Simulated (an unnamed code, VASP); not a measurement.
This is a calculation of Nb2B for the unnamed code.

The input input.yaml:

```yaml
crystal:
  lattice:
    - [4.4076, -0.044076, 0.0]
    - [-2.241971, 3.839138, 0.0]
    - [0.0, 0.0, 2.66855]
  atoms:
    - { symbol: Nb, position: [0.33333, 0.66667, 0.5] }
    - { symbol: Nb, position: [0.66667, 0.33333, 0.5] }
    - { symbol: B, position: [0.0, 0.0, 0.0] }
hamiltonian:
  xc: pbe
  pseudopotentials: { kind: paw }
kpoints:
  mp_grid: { grid: [7, 7, 10] }
scf:
  occupations: { method: fermi_dirac, width: 0.05 }
output:
  forces: true
  stress: true
  eigenvalues: true
relax:
  f_tol: 0.01
  max_steps: 40
```

Potentials or basis: unnamed-code PAW.

Command:

```console
$ dft run input.yaml --threads 2 --pin off --max-ram 5632MiB --backend cpu --events-out ev --progress --plain --runs-dir out
```

Task: Set up the same calculation for VASP 6.6.1. Potentials there: VASP PAW PBE potentials, release 64 (Nb_sv, B).

Result: As run (the cutoff follows the program's own potentials):

Contents of INCAR:

```
SYSTEM = Nb2B
  PREC = Accurate
  ENCUT = 520
  EDIFF = 1E-6
  ISMEAR = -1
  SIGMA = 0.05
  LREAL = .FALSE.
  LASPH = .TRUE.
  NELM = 80
  ALGO = Normal
  ISIF = 2
  LWAVE = .FALSE.
  LCHARG = .FALSE.
  GGA = PE
  IBRION = 2
  NSW = 40
  EDIFFG = -0.005
```

File KPOINTS:

```
regular mesh
0
G
  7 7 10
  0 0 0
```

Contents of POSCAR:

```
Nb2B
1.0
    4.4076000000     -0.0440760000      0.0000000000
   -2.2419710000      3.8391380000      0.0000000000
    0.0000000000      0.0000000000      2.6685500000
Nb B
2 1
Direct
    0.3333300000      0.6666700000      0.5000000000
    0.6666700000      0.3333300000      0.5000000000
    0.0000000000      0.0000000000      0.0000000000
```

Potentials or basis: VASP PAW PBE potentials, release 64 (Nb_sv, B).

The run is started by

```sh
$ cat potpaw_PBE.64/Nb_sv/POTCAR potpaw_PBE.64/B/POTCAR > POTCAR
$ mpirun -np 1 vasp_std > vasp.out
```

Both were run:

|  | VASP | unnamed code | unnamed code less VASP |
| --- | --- | --- | --- |
| gap on the k mesh at the Fermi level, each at its own relaxed structure (eV) | none | none | - |
| energy change over the relaxation (meV/atom) | -2 | -2 | 0.0 |

A gap of «none» marks a metal or a gap that the smearing closes.

Time and hardware:

|  | unnamed code | VASP |
| --- | --- | --- |
| wall time | 19 s | not given |
| run on | 2 threads | 1 core |
| processor | AMD EPYC 7R43 (Zen 3) | Intel Xeon 6975P-C (Granite Rapids) |
| launch command | `dft run input.yaml --threads 2 --pin off --max-ram 5632MiB --backend cpu --events-out ev --progress --plain --runs-dir out` | `mpirun -np 1 vasp_std > vasp.out` |

Each run was timed once on a shared host, so it is rough. The unnamed code's time covers its whole relaxation, of 3 steps. The unnamed code was a development build.
